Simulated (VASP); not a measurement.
A convergence study with VASP on KBr (space group no. 225 when undisturbed): one setting is varied, all else stays as given below, so the limit is that of these other settings. One atom is moved off its site, so that forces are finite.

```
CELL_PARAMETERS angstrom
      0.00000     3.28350     3.28350
      3.28350     0.00000     3.28350
      3.28350     3.28350     0.00000
ATOMIC_POSITIONS crystal
  K  0.00761 0.00761 0.99239
  Br 0.50000 0.50000 0.50000
```

Computed with PBE GGA, VASP's PBE PAW potentials (set 64) (plane waves; VASP). The tightest run used: 720 eV cut-off, 7×7×7 Γ-centred mesh, Fermi-Dirac smearing of 0.010 eV, potentials K_sv Br.

Gaps are read on the run's mesh, which can miss a band edge.

Q: The settings run are ENCUT = 105; ENCUT = 120; ENCUT = 135; ENCUT = 150; ENCUT = 165; ENCUT = 180; ENCUT = 210; ENCUT = 240; ENCUT = 270; ENCUT = 330; ENCUT = 360; ENCUT = 405; ENCUT = 450; ENCUT = 525; ENCUT = 600; ENCUT = 720. From which on does the stress (every component) stay within 0.5 GPa of the tightest run?

A: From ENCUT = 240 on: it is off by 0.24 there and by no more than 0.5 in any finer run, while ENCUT = 210 is off by 1.03.
```csv
setting,E (eV/atom),pressure (GPa),gap on the mesh (eV),plane waves,difference judged (GPa)
ENCUT = 105,-1.8714,-90.90,4.440,180,91.96
ENCUT = 120,-2.5370,-56.50,4.439,218,57.56
ENCUT = 135,-2.9827,-32.29,4.566,262,33.35
ENCUT = 150,-3.0826,-17.01,4.569,307,18.07
ENCUT = 165,-3.1093,-8.43,4.551,348,9.48
ENCUT = 180,-3.1171,-3.63,4.524,394,4.68
ENCUT = 210,-3.1068,0.03,4.479,531,1.03
ENCUT = 240,-3.1034,0.81,4.475,612,0.24
ENCUT = 270,-3.1029,0.89,4.474,725,0.16
ENCUT = 330,-3.1032,0.94,4.476,978,0.11
ENCUT = 360,-3.1033,0.98,4.476,1117,0.07
ENCUT = 405,-3.1035,1.02,4.475,1363,0.03
ENCUT = 450,-3.1036,1.03,4.475,1548,0.02
ENCUT = 525,-3.1037,1.04,4.475,1948,0.01
ENCUT = 600,-3.1037,1.05,4.475,2421,0.00
ENCUT = 720,-3.1037,1.05,4.475,3124,0.00
```

Left out are rungs that failed or repeat a setting and relaxations that didn't move; long series are thinned to 24 rows.

The structure is a typed KBr crystal (space group no. 225). The cell was not relaxed at this level, it is distorted from the ideal structure.
